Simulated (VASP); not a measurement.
**RuSi (relaxed from the CsCl type structure, space group Pm-3m): computed properties**

All values below come from PBEsol GGA, VASP's PBE PAW potentials (set 64) (plane waves; VASP).

```
Quantity                                                                                                   Value
----------------------------------  ----------------------------------------------------------------------------
space group                                                                                          Pm-3m (221)
cell                                a = 2.9083 Å, b = 2.9083 Å, c = 2.9083 Å, α = 90.00°, β = 90.00°, γ = 90.00°
volume per atom                                                                                    12.30 Å³/atom
band gap (over mesh and band path)                                      none (metal, semimetal or under 0.01 eV)
density                                                                                               8.72 g/cm³
```

```cif
data_RuSi
_chemical_formula_sum 'Ru1 Si1'
_space_group_name_H-M_alt 'P 1'
_space_group_IT_number 1
_cell_length_a 2.90829
_cell_length_b 2.90829
_cell_length_c 2.90829
_cell_angle_alpha 90.000
_cell_angle_beta 90.000
_cell_angle_gamma 90.000
loop_
_space_group_symop_operation_xyz
  'x, y, z'
loop_
_atom_site_label
_atom_site_type_symbol
_atom_site_fract_x
_atom_site_fract_y
_atom_site_fract_z
_atom_site_occupancy
Ru1 Ru 0.00000 0.00000 0.00000 1
Si1 Si 0.50000 0.50000 0.50000 1
```

The structure was generated: RuSi was put into the CsCl type type (Pm-3m), which need not be its known phase. It was relaxed first, which changed the volume by -34 %. Symmetry was kept, so distortions that lower it aren't found.
